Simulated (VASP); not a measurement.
# ZrGeS (P4/nmm) in VASP: single point with r2SCAN

Aim: the single point of ZrGeS with r2SCAN.

All numbers are computed with VASP 6.6.1; they aren't measurements. Logs are shortened: lines on timing, memory, paths and dates and some standing lists are left out, and cuts for length are marked.

**1. The cell of the first run**

Symmetry: P4/nmm, No. 129, tetragonal system. Conventional cell: a = 3.599 Å, b = 3.599 Å, c = 8.005 Å, α = 90.00°, β = 90.00°, γ = 90.00°. Within 3.4 Å of Ge (site symmetry -4m2) lie 4 Ge at 2.54 Å and 4 Zr at 2.69 Å. S (site symmetry 4mm) has 5 Zr at 2.73 to 3.03 Å and 8 S at 3.27 to 3.60 Å and 4 Ge at 3.48 Å within 3.6 Å. Within 3.5 Å of Zr (site symmetry 4mm) lie 4 Ge at 2.69 Å and 5 S at 2.73 to 3.03 Å.

**2. Single point, r2SCAN**

The input, POSCAR:

```
ZrGeS
1.0
    3.5987340000      0.0000000000      0.0000000000
    0.0000000000      3.5987340000      0.0000000000
    0.0000000000      0.0000000000      8.0045310000
Ge S Zr
2 2 2
Direct
    0.0000000000      0.0000000000      0.0000000000
    0.5000000000      0.5000000000      0.0000000000
    0.0000000000      0.5000000000      0.6280000000
    0.5000000000      0.0000000000      0.3720000000
    0.0000000000      0.5000000000      0.2490000000
    0.5000000000      0.0000000000      0.7510000000
```

The input, INCAR.step1:

```
ALGO = Normal
EDIFF = 1E-4
ENCUT = 520
GGA = PE
ISMEAR = 0
LASPH = True
LCHARG = False
LREAL = False
LWAVE = True
NBANDS = 41
NELM = 100
PREC = Accurate
SIGMA = 0.0134
```

The input, INCAR.step2:

```
ALGO = Normal
EDIFF = 1E-6
ENCUT = 520
ISIF = 2
ISMEAR = 0
ISTART = 1
LASPH = True
LCHARG = False
LMIXTAU = True
LREAL = False
LWAVE = False
METAGGA = R2SCAN
NBANDS = 41
NELM = 100
PREC = Accurate
SIGMA = 0.0134
```

The input, KPOINTS:

```
k-points
0
Gamma
  7 7 3
```

Potentials or basis: VASP PAW PBE potentials, release 64 (Ge_d, S, Zr_sv).

Command:

```console
> cat potpaw_PBE.64/Ge_d/POTCAR potpaw_PBE.64/S/POTCAR potpaw_PBE.64/Zr_sv/POTCAR > POTCAR
> cp INCAR.step1 INCAR
> mpirun -np 1 vasp_std > vasp.out
> cp INCAR.step2 INCAR
> mpirun -np 1 vasp_std > vasp.out
```

OUTCAR:

```text
EDIFF = 1E-6
   ENCUT = 520
   ISIF = 2
   ISMEAR = 0
   ISTART = 1
   LASPH = True
   LREAL = False
   METAGGA = R2SCAN
   NELM = 100
   PREC = Accurate

 ion  position               nearest neighbor table
   1  0.000  0.000  0.000-   2 2.54   2 2.54   2 2.54   2 2.54   5 2.69   6 2.69   6 2.69   5 2.69

   2  0.500  0.500  0.000-   1 2.54   1 2.54   1 2.54   1 2.54   6 2.69   6 2.69   5 2.69   5 2.69

   3  0.000  0.500  0.628-   6 2.73   6 2.73   6 2.73   6 2.73   5 3.03
   4  0.500  0.000  0.372-   5 2.73   5 2.73   5 2.73   5 2.73   6 3.03
   5  0.000  0.500  0.249-   1 2.69   2 2.69   1 2.69   2 2.69   4 2.73   4 2.73   4 2.73   4 2.73
                             3 3.03
   6  0.500  0.000  0.751-   1 2.69   2 2.69   2 2.69   1 2.69   3 2.73   3 2.73   3 2.73   3 2.73
                             4 3.03

  LATTYP: Found a simple tetragonal cell.
 ALAT       =     3.5987340000
 C/A-ratio  =     2.2242630325

  Lattice vectors:

 A1 = (   3.5987340000,   0.0000000000,   0.0000000000)
 A2 = (   0.0000000000,   3.5987340000,   0.0000000000)
 A3 = (   0.0000000000,   0.0000000000,   8.0045310000)

Analysis of symmetry for initial positions (statically):
=====================================================================
 Subroutine PRICEL returns:
 Original cell was already a primitive cell.

 Routine SETGRP: Setting up the symmetry group for a
 simple tetragonal supercell.

 Subroutine GETGRP returns: Found 16 space group operations
 (whereof  8 operations were pure point group operations)
 out of a pool of 16 trial point group operations.

The static configuration has the point symmetry D_2d.
 The point group associated with its full space group is D_4h.

Analysis of symmetry for dynamics (positions and initial velocities):
=====================================================================
 Subroutine PRICEL returns:
 Original cell was already a primitive cell.

 Routine SETGRP: Setting up the symmetry group for a
 simple tetragonal supercell.

 Subroutine GETGRP returns: Found 16 space group operations
 (whereof  8 operations were pure point group operations)
 out of a pool of 16 trial point group operations.

The dynamic configuration has the point symmetry D_2d.
 The point group associated with its full space group is D_4h.

 Subroutine INISYM returns: Found 16 space group operations
 (whereof  8 operations are pure point group operations),
 and found     1 'primitive' translations

----------------------------------------------------------------------------------------

                                     Primitive cell

  volume of cell :     103.6658

  direct lattice vectors                    reciprocal lattice vectors
     3.598734000  0.000000000  0.000000000     0.277875497  0.000000000  0.000000000
     0.000000000  3.598734000  0.000000000     0.000000000  0.277875497  0.000000000
     0.000000000  0.000000000  8.004531000     0.000000000  0.000000000  0.124929243

  length of vectors
     3.598734000  3.598734000  8.004531000     0.277875497  0.277875497  0.124929243

  position of ions in fractional coordinates (direct lattice)
     0.000000000  0.000000000  0.000000000
     0.500000000  0.500000000  0.000000000
     0.000000000  0.500000000  0.628000000
     0.500000000  0.000000000  0.372000000
     0.000000000  0.500000000  0.249000000
     0.500000000  0.000000000  0.751000000

  ion indices of the primitive-cell ions
   primitive index   ion index
                 1           1
                 2           2
                 3           3
                 4           4
                 5           5
                 6           6

----------------------------------------------------------------------------------------

 KPOINTS: k-points

Automatic generation of k-mesh.
 Grid dimensions read from file:
 generate k-points for:    7    7    3

 Generating k-lattice:

  Cartesian coordinates                     Fractional coordinates (reciprocal lattice)
     0.039696500  0.000000000  0.000000000     0.142857143  0.000000000  0.000000000
     0.000000000  0.039696500  0.000000000     0.000000000  0.142857143  0.000000000
     0.000000000  0.000000000  0.041643081     0.000000000  0.000000000  0.333333333

  Length of vectors
     0.039696500  0.039696500  0.041643081

  Shift w.r.t. Gamma in fractional coordinates (k-lattice)
     0.000000000  0.000000000  0.000000000

 Subroutine IBZKPT returns following result:
 ===========================================

 Found     20 irreducible k-points:

 Following reciprocal coordinates:
            Coordinates               Weight
  0.000000  0.000000  0.000000      1.000000
  0.142857  0.000000  0.000000      4.000000
  0.285714  0.000000  0.000000      4.000000
  0.428571  0.000000  0.000000      4.000000
  0.142857  0.142857  0.000000      4.000000
  0.285714  0.142857  0.000000      8.000000
[... 12 lines left out ...]
  0.428571  0.285714  0.333333     16.000000
  0.428571  0.428571  0.333333      8.000000
   k-points           NKPTS =     20   k-points in BZ     NKDIM =     20   number of bands    NBANDS=     41
   number of dos      NEDOS =    301   number of ions     NIONS =      6
   total plane-waves  NPLWV =  47040
   dimension x,y,z NGX =    28 NGY =   28 NGZ =   60
   dimension x,y,z NGXF=    56 NGYF=   56 NGZF=  120
   ions per type =               2   2   2
   NGX,Y,Z   is equivalent  to a cutoff of  12.93, 12.93, 12.46 a.u.
   NGXF,Y,Z  is equivalent  to a cutoff of  25.87, 25.87, 24.92 a.u.
 SYSTEM =  unknown system
   PREC   = accura    normal or accurate (medium, high low for compatibility)
   ISTART =      1    job   : 0-new  1-cont  2-samecut
   ICHARG =      0    charge: 1-file 2-atom 10-const
   ISPIN  =      1    spin polarized calculation?
   LNONCOLLINEAR =      F non collinear calculations
   LSORBIT =      F    spin-orbit coupling
   LASPH  =      T    aspherical Exc in radial PAW
   ENCUT  =  520.0 eV  38.22 Ry    6.18 a.u.   6.69  6.69 14.88*2*pi/ulx,y,z
   NELM   =    100;   NELMIN=  2; NELMDL=  0     # of ELM steps
   EDIFF  = 0.1E-05   stopping-criterion for ELM
   LREAL  =      F    real-space projection
   EDIFFG = 0.1E-04   stopping-criterion for IOM
   NSW    =      0    number of steps for IOM
   IBRION =     -1    ionic relax: 0-MD 1-quasi-New 2-CG
   NFREE  =      0    steps in history (QN), initial steepest desc. (CG)
   ISIF   =      2    stress and relaxation
   ISYM   =      2    0-nonsym 1-usesym 2-fastsym
   POTIM  = 0.5000    time-step for ionic-motion
   TEBEG  =    0.0;   TEEND  =   0.0 temperature during run
   PSTRESS=    0.0 pullay stress
   NELECT =      64.0000    total number of electrons
   NUPDOWN=      -1.0000    fix difference up-down
   EMIN   =  10.00;   EMAX   =-10.00  energy-range for DOS
   EFERMI =   0.00;   METHOD = LEGACY
   ISMEAR =     0;   SIGMA  =   0.01  broadening in eV -4-tet -1-fermi 0-gaus
   EFERMI_NEDOS =   21; number of points for ismear=-14 and -15
   IALGO  =     38    algorithm
   IMIX   =      4    mixing-type and parameters
     AMIX     =   0.40;   BMIX     =  1.00
     AMIX_MAG =   1.60;   BMIX_MAG =  1.00
  volume/ion in A,a.u.               =      17.28       116.60
  Fermi-wavevector in a.u.,A,eV,Ry     =   1.393979  2.634239 26.438550  1.943179
  Thomas-Fermi vector in A             =   2.517573
   LORBIT       =      0    0 simple, 1 ext, 2 COOP (PROOUT), +10 PAW based schemes
   METAGGA = R2SCAN    functional components
   LHFCALC =     F    Hartree Fock is set to
   AEXX    =    0.0000 exact exchange contribution
   IVDW    =     0    specifies the selected vdW correction
   LEPSILON=     F    determine dielectric tensor
   LRPA    =     F    only Hartree local field effects (RPA)
 non-spin polarized calculation
 Gauss-broadening in eV      SIGMA  =   0.01
  energy-cutoff  :      520.00
  volume of cell :      103.67
 maximum number of plane-waves:      2811
 NGX is ok and might be reduce to    28
   NGX = 13   NGY = 13   NGZ = 29

 number of electron      64.0000000 magnetization

 Free energy of the ion-electron system (eV)
  ---------------------------------------------------
  ext. energy  EPLUGINS =         0.00000000
  ---------------------------------------------------
  free energy    TOTEN  =       -96.32502319 eV

  energy without entropy =      -96.32461175  energy(sigma->0) =      -96.32481747

 E-fermi :   9.2268     XC(G=0): -12.3607

 val. band max:        9.2268081223   @ k =   0.4286   0.0000   0.3333
 cond. band min:       9.3494022239   @ k =   0.4286   0.0000   0.3333
 fundamental gap:      0.1225941016
 Fermi energy:         9.2268081224

 k-point     1 :       0.0000    0.0000    0.0000
  band No.  band energies     occupation
      1     -41.8372      2.00000
      2     -41.8356      2.00000
      3     -19.3187      2.00000
      4     -19.2714      2.00000
      5     -19.1473      2.00000
      6     -19.1473      2.00000
[... 33 lines left out ...]
     40      14.2295      0.00000
     41      14.2300      0.00000

 k-point     2 :       0.1429    0.0000    0.0000
  band No.  band energies     occupation
      1     -41.8347      2.00000
      2     -41.8333      2.00000
      3     -19.3112      2.00000
      4     -19.2688      2.00000
      5     -19.1896      2.00000
      6     -19.1835      2.00000
[... 33 lines left out ...]
     40      13.3441      0.00000
     41      14.1079      0.00000

 k-point     3 :       0.2857    0.0000    0.0000
  band No.  band energies     occupation
      1     -41.8290      2.00000
      2     -41.8280      2.00000
      3     -19.2942      2.00000
      4     -19.2818      2.00000
      5     -19.2791      2.00000
      6     -19.2632      2.00000
[... 699 lines left out ...]
      2     -41.8164      2.00000
      3     -19.3300      2.00000
      4     -19.3280      2.00000
      5     -19.2575      2.00000
      6     -19.2542      2.00000
[... 33 lines left out ...]
     40      13.6438      0.00000
     41      14.7325      0.00000

 k-point    20 :       0.4286    0.4286    0.3333
  band No.  band energies     occupation
      1     -41.8123      2.00000
      2     -41.8122      2.00000
      3     -19.3224      2.00000
      4     -19.3195      2.00000
      5     -19.3060      2.00000
      6     -19.3040      2.00000
[... 33 lines left out ...]
     40      13.9617      0.00000
     41      14.8360      0.00000

------------------------ aborting loop because EDIFF is reached ----------------------------------------

  FORCE on cell =-STRESS in cart. coord.  units (eV):
  Direction    XX          YY          ZZ          XY          YZ          ZX
  --------------------------------------------------------------------------------------
  -------------------------------------------------------------------------------------
  Total        3.2182795      3.2182795     11.1468354      0.0000000      0.0000000      0.0000000
  in kB       49.7392184     49.7392184    172.2767963      0.0000000      0.0000000      0.0000000
  external PRESSURE =      90.5850777 kB  Pullay stress =       0.0000000 kB

 VOLUME and BASIS-vectors are now :
 -----------------------------------------------------------------------------
  energy-cutoff  :      520.00
  volume of cell :      103.67
      direct lattice vectors                 reciprocal lattice vectors
     3.598734000  0.000000000  0.000000000     0.277875497  0.000000000  0.000000000
     0.000000000  3.598734000  0.000000000     0.000000000  0.277875497  0.000000000
     0.000000000  0.000000000  8.004531000     0.000000000  0.000000000  0.124929243

 POSITION                                       TOTAL-FORCE (eV/Angst)
 -----------------------------------------------------------------------------------
      0.00000      0.00000      0.00000         0.000000     -0.000000      0.000000
      1.79937      1.79937      0.00000        -0.000000      0.000000      0.000000
      0.00000      1.79937      5.02685         0.000000      0.000000      0.266920
      1.79937      0.00000      2.97769         0.000000     -0.000000     -0.266920
      0.00000      1.79937      1.99313         0.000000     -0.000000      3.928978
      1.79937      0.00000      6.01140         0.000000      0.000000     -3.928978
 -----------------------------------------------------------------------------------
    total drift:                                0.000000      0.000000      0.000000

  FREE ENERGIE OF THE ION-ELECTRON SYSTEM (eV)
  ---------------------------------------------------
  free  energy   TOTEN  =       -96.3250231906 eV

  energy  without entropy=      -96.3246117544  energy(sigma->0) =      -96.32481747
```

Run time: 3.5 min. Hardware: 1 thread of Intel Xeon Platinum 8375C at 2.90GHz (Ice Lake), shared host; peak memory 0.26 GiB.

What came out:

```
Free energy            : -96.3250 eV
Pressure               : 9.1 GPa
Largest force          : 3.929 eV/Å
Band gap on the k mesh : zero (band 32 reaches 9.23 eV, above the bottom of band 33 at 9.16 eV)
```

Forces in eV/Å, atoms in the order of the input:
```
Ge   0.000  0.000  0.000
Ge   0.000  0.000  0.000
S    0.000  0.000  0.267
S    0.000  0.000 -0.267
Zr   0.000  0.000  3.929
Zr   0.000  0.000 -3.929
```

Caveat: the PAW data sets were made with another functional, which shifts forces and pressure a little.
